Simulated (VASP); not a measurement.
These are HSE06 screened hybrid, VASP's PBE PAW potentials (set 64) (plane waves; VASP) values and carry that method's errors.

A VASP calculation is set up with these files.

File POSCAR:
```
ZrS2
1
    3.5811290000     0.0000000000     0.0000000000
   -1.7905650000     3.1013490000     0.0000000000
    0.0000000000     0.0000000000    16.9473320000
Zr S
1 2
Direct
  0.0000000000   0.0000000000   0.5000000000
  0.3333330000   0.6666670000   0.5869560000
  0.6666670000   0.3333330000   0.4130440000
```

### KPOINTS
```
Automatic mesh
0
Gamma
4 4 1
0 0 0
```

### INCAR
```
AEXX  =  0.25
ALGO  =  Normal
EDIFF  =  1E-6
ENCUT  =  300
GGA  =  PE
HFSCREEN  =  0.2
ISIF  =  2
ISMEAR  =  -1
ISYM  =  3
LASPH  =  T
LCHARG  =  F
LHFCALC  =  T
LMAXMIX  =  4
LREAL  =  F
LWAVE  =  F
NELM  =  100
PREC  =  Accurate
PRECFOCK  =  Fast
SIGMA  =  0.1
SYSTEM  =  ZrS2
```

POTCAR, in this order: Zr_sv S (PBE.64 set). Program: vasp_std.

The run wrote:

### OSZICAR
```
       N       E                     dE             d eps       ncg     rms          rms(c)
DAV:   1    -0.900795688052E+03   -0.90080E+03   -0.96292E+03   176   0.792E+02
DAV:   2    -0.103451744931E+04   -0.13372E+03   -0.13197E+03   168   0.224E+02
DAV:   3    -0.104816304015E+04   -0.13646E+02   -0.13622E+02   240   0.611E+01
DAV:   4    -0.104844509535E+04   -0.28206E+00   -0.28201E+00   168   0.940E+00
DAV:   5    -0.281680520796E+02    0.10203E+04   -0.52482E+00   168   0.211E+01    0.192E+01
DAV:   6    -0.253051611418E+02    0.28629E+01   -0.73450E+00   136   0.173E+01    0.112E+01
DAV:   7    -0.254180728259E+02   -0.11291E+00   -0.23583E+00   184   0.781E+00    0.717E+00
DAV:   8    -0.254152079053E+02    0.28649E-02   -0.19338E-01   184   0.267E+00    0.376E+00
DAV:   9    -0.254001341032E+02    0.15074E-01   -0.88888E-02   160   0.165E+00    0.177E+00
DAV:  10    -0.254003680999E+02   -0.23400E-03   -0.10967E-02   168   0.632E-01    0.100E+00
DAV:  11    -0.253984030998E+02    0.19650E-02   -0.10856E-03   192   0.268E-01    0.578E-01
DAV:  12    -0.253975260962E+02    0.87700E-03   -0.87710E-04   168   0.190E-01    0.294E-01
DAV:  13    -0.253969714240E+02    0.55467E-03   -0.16168E-04   176   0.879E-02    0.147E-01
DAV:  14    -0.253965856258E+02    0.38580E-03   -0.10483E-04   168   0.602E-02    0.772E-02
DAV:  15    -0.253963326578E+02    0.25297E-03   -0.56287E-05   168   0.387E-02    0.475E-02
DAV:  16    -0.253961618710E+02    0.17079E-03   -0.27006E-05   176   0.256E-02    0.342E-02
DAV:  17    -0.253960458348E+02    0.11604E-03   -0.16549E-05   168   0.182E-02    0.267E-02
DAV:  18    -0.253959673082E+02    0.78527E-04   -0.11514E-05   176   0.139E-02    0.222E-02
DAV:  19    -0.253959162683E+02    0.51040E-04   -0.84704E-06   176   0.113E-02    0.192E-02
DAV:  20    -0.253958861153E+02    0.30153E-04   -0.63010E-06   176   0.952E-03    0.169E-02
DAV:  21    -0.253958719647E+02    0.14151E-04   -0.47642E-06   176   0.815E-03    0.151E-02
DAV:  22    -0.253958701537E+02    0.18110E-05   -0.36978E-06   176   0.708E-03    0.138E-02
DAV:  23    -0.253958778651E+02   -0.77114E-05   -0.29177E-06   168   0.622E-03    0.126E-02
DAV:  24    -0.253958928286E+02   -0.14964E-04   -0.24078E-06   168   0.560E-03    0.117E-02
DAV:  25    -0.253959132868E+02   -0.20458E-04   -0.19458E-06   160   0.506E-03    0.108E-02
DAV:  26    -0.253959376457E+02   -0.24359E-04   -0.16344E-06   152   0.464E-03    0.101E-02
DAV:  27    -0.253959645885E+02   -0.26943E-04   -0.14266E-06   160   0.427E-03    0.951E-03
DAV:  28    -0.253959935001E+02   -0.28912E-04   -0.11871E-06   160   0.394E-03    0.891E-03
DAV:  29    -0.253960237886E+02   -0.30288E-04   -0.10395E-06   144   0.368E-03    0.838E-03
DAV:  30    -0.253960544571E+02   -0.30669E-04   -0.89770E-07   152   0.340E-03    0.791E-03
DAV:  31    -0.253960848164E+02   -0.30359E-04   -0.76239E-07   144   0.312E-03    0.745E-03
DAV:  32    -0.253961146484E+02   -0.29832E-04   -0.66251E-07   152   0.288E-03    0.703E-03
DAV:  33    -0.253961437444E+02   -0.29096E-04   -0.57489E-07   144   0.266E-03    0.663E-03
DAV:  34    -0.253961719410E+02   -0.28197E-04   -0.50221E-07   144   0.247E-03    0.626E-03
DAV:  35    -0.253961991275E+02   -0.27187E-04   -0.44261E-07   136   0.231E-03    0.591E-03
DAV:  36    -0.253962253021E+02   -0.26175E-04   -0.39032E-07   136   0.217E-03    0.559E-03
DAV:  37    -0.253962504205E+02   -0.25118E-04   -0.33871E-07   128   0.204E-03    0.527E-03
DAV:  38    -0.253962744243E+02   -0.24004E-04   -0.32436E-07   128   0.195E-03    0.499E-03
DAV:  39    -0.253962973017E+02   -0.22877E-04   -0.26733E-07   128   0.181E-03    0.471E-03
DAV:  40    -0.253963190028E+02   -0.21701E-04   -0.25156E-07   136   0.170E-03    0.446E-03
DAV:  41    -0.253963395342E+02   -0.20531E-04   -0.20878E-07   120   0.159E-03    0.420E-03
DAV:  42    -0.253963588723E+02   -0.19338E-04   -0.19880E-07   136   0.151E-03    0.398E-03
DAV:  43    -0.253963770443E+02   -0.18172E-04   -0.16404E-07   128   0.141E-03    0.375E-03
DAV:  44    -0.253963940740E+02   -0.17030E-04   -0.15573E-07   128   0.134E-03    0.356E-03
DAV:  45    -0.253964100136E+02   -0.15940E-04   -0.12923E-07   128   0.126E-03    0.335E-03
DAV:  46    -0.253964248998E+02   -0.14886E-04   -0.12076E-07   104   0.120E-03    0.317E-03
DAV:  47    -0.253964387866E+02   -0.13887E-04   -0.10697E-07   104   0.113E-03    0.300E-03
DAV:  48    -0.253964517196E+02   -0.12933E-04   -0.95349E-08    96   0.107E-03    0.283E-03
DAV:  49    -0.253964637572E+02   -0.12038E-04   -0.87595E-08   112   0.102E-03    0.268E-03
DAV:  50    -0.253964749290E+02   -0.11172E-04   -0.71907E-08   104   0.939E-04    0.253E-03
DAV:  51    -0.253964852748E+02   -0.10346E-04   -0.68894E-08   104   0.898E-04    0.239E-03
DAV:  52    -0.253964948392E+02   -0.95644E-05   -0.59833E-08   104   0.847E-04    0.226E-03
DAV:  53    -0.253965036728E+02   -0.88336E-05   -0.54305E-08    80   0.807E-04    0.214E-03
DAV:  54    -0.253965118361E+02   -0.81633E-05   -0.52763E-08   104   0.774E-04    0.202E-03
DAV:  55    -0.253965193946E+02   -0.75585E-05   -0.44700E-08    88   0.734E-04    0.191E-03
DAV:  56    -0.253965263934E+02   -0.69988E-05   -0.43144E-08    96   0.702E-04    0.181E-03
DAV:  57    -0.253965328761E+02   -0.64827E-05   -0.36352E-08    88   0.664E-04    0.171E-03
DAV:  58    -0.253965388814E+02   -0.60053E-05   -0.35178E-08    96   0.634E-04    0.161E-03
DAV:  59    -0.253965444470E+02   -0.55656E-05   -0.29381E-08    80   0.597E-04    0.152E-03
DAV:  60    -0.253965496122E+02   -0.51652E-05   -0.30261E-08    88   0.949E-04    0.144E-03
DAV:  61    -0.253965544187E+02   -0.48065E-05   -0.25446E-08    80   0.903E-04    0.136E-03
DAV:  62    -0.253965589062E+02   -0.44875E-05   -0.23234E-08    96   0.571E-04    0.129E-03
DAV:  63    -0.253965631132E+02   -0.42070E-05   -0.19107E-08    80   0.495E-04    0.122E-03
DAV:  64    -0.253965670671E+02   -0.39539E-05   -0.18235E-08    96   0.459E-04    0.115E-03
DAV:  65    -0.253965707914E+02   -0.37243E-05   -0.15236E-08    80   0.434E-04    0.109E-03
DAV:  66    -0.253965742993E+02   -0.35079E-05   -0.14589E-08    96   0.409E-04    0.103E-03
DAV:  67    -0.253965776057E+02   -0.33064E-05   -0.12220E-08    80   0.387E-04    0.972E-04
DAV:  68    -0.253965807248E+02   -0.31191E-05   -0.11748E-08    96   0.368E-04    0.920E-04
DAV:  69    -0.253965836685E+02   -0.29437E-05   -0.98637E-09    80   0.347E-04    0.869E-04
DAV:  70    -0.253965864469E+02   -0.27784E-05   -0.94912E-09    96   0.331E-04    0.822E-04
DAV:  71    -0.253965890702E+02   -0.26233E-05   -0.79490E-09    80   0.312E-04    0.776E-04
DAV:  72    -0.253965915480E+02   -0.24778E-05   -0.76509E-09    96   0.298E-04    0.735E-04
DAV:  73    -0.253965938913E+02   -0.23432E-05   -0.64840E-09    80   0.281E-04    0.694E-04
DAV:  74    -0.253965961076E+02   -0.22163E-05   -0.62129E-09    96   0.269E-04    0.657E-04
DAV:  75    -0.253965982053E+02   -0.20977E-05   -0.52335E-09    80   0.254E-04    0.620E-04
DAV:  76    -0.253966001905E+02   -0.19852E-05   -0.50299E-09    96   0.242E-04    0.587E-04
DAV:  77    -0.253966020679E+02   -0.18774E-05   -0.42693E-09    80   0.229E-04    0.554E-04
DAV:  78    -0.253966038427E+02   -0.17748E-05   -0.41214E-09    96   0.220E-04    0.524E-04
DAV:  79    -0.253966055194E+02   -0.16767E-05   -0.34991E-09    80   0.209E-04    0.495E-04
DAV:  80    -0.253966071021E+02   -0.15827E-05   -0.33580E-09    96   0.200E-04    0.469E-04
DAV:  81    -0.253966085951E+02   -0.14930E-05   -0.28507E-09    80   0.188E-04    0.443E-04
DAV:  82    -0.253966100017E+02   -0.14066E-05   -0.27315E-09    96   0.179E-04    0.419E-04
DAV:  83    -0.253966113260E+02   -0.13243E-05   -0.23192E-09    80   0.169E-04    0.396E-04
DAV:  84    -0.253966125706E+02   -0.12446E-05   -0.22353E-09    96   0.163E-04    0.374E-04
DAV:  85    -0.253966137393E+02   -0.11687E-05   -0.19056E-09    80   0.153E-04    0.354E-04
DAV:  86    -0.253966148351E+02   -0.10958E-05   -0.18454E-09    96   0.148E-04    0.335E-04
DAV:  87    -0.253966158616E+02   -0.10265E-05   -0.15589E-09    80   0.147E-04    0.316E-04
DAV:  88    -0.253966168214E+02   -0.95984E-06   -0.15208E-09    96   0.134E-04
   1 F= -.25396617E+02 E0= -.25396561E+02  d E =-.112478E-03
```

File OUTCAR:
```
------------------------ aborting loop because EDIFF is reached ----------------------------------------
  FORCE on cell =-STRESS in cart. coord.  units (eV):
  Direction    XX          YY          ZZ          XY          YZ          ZX
  --------------------------------------------------------------------------------------
  Total        2.1510177      2.1510181     -0.0723631     -0.0000003      0.0000000     -0.0000000
  in kB       18.3097588     18.3097625     -0.6159646     -0.0000030      0.0000000     -0.0000000
  external PRESSURE =      12.0011856 kB  Pullay stress =       0.0000000 kB
  volume of cell :      188.22
      direct lattice vectors                 reciprocal lattice vectors
     3.581129000  0.000000000  0.000000000     0.279241546  0.161220211  0.000000000
    -1.790565000  3.101349000  0.000000000     0.000000000  0.322440332  0.000000000
     0.000000000  0.000000000 16.947332000     0.000000000  0.000000000  0.059006338
 POSITION                                       TOTAL-FORCE (eV/Angst)
 -----------------------------------------------------------------------------------
      0.00000      0.00000      8.47367        -0.000000      0.000000      0.000000
     -0.00000      2.06757      9.94734        -0.000000      0.000000      0.042334
      1.79057      1.03378      6.99999         0.000000     -0.000000     -0.042334
 -----------------------------------------------------------------------------------
    total drift:                               -0.000000      0.000000      0.000000
  FREE ENERGIE OF THE ION-ELECTRON SYSTEM (eV)
  ---------------------------------------------------
  free  energy   TOTEN  =       -25.3966168214 eV

  energy  without entropy=      -25.3965043436  energy(sigma->0) =      -25.39656058

  exchange ACFDT corr.  =         0.00000000  see jH, gK, PRB 81, 115126
```
(Selected blocks of OUTCAR.)

At this cut-off the stress carries a Pulay error, which pulls relaxed volumes low. The cell holds a wide vacuum, so values per volume refer to the whole cell.

The cell is a sheet with vacuum, built from a generated structure.
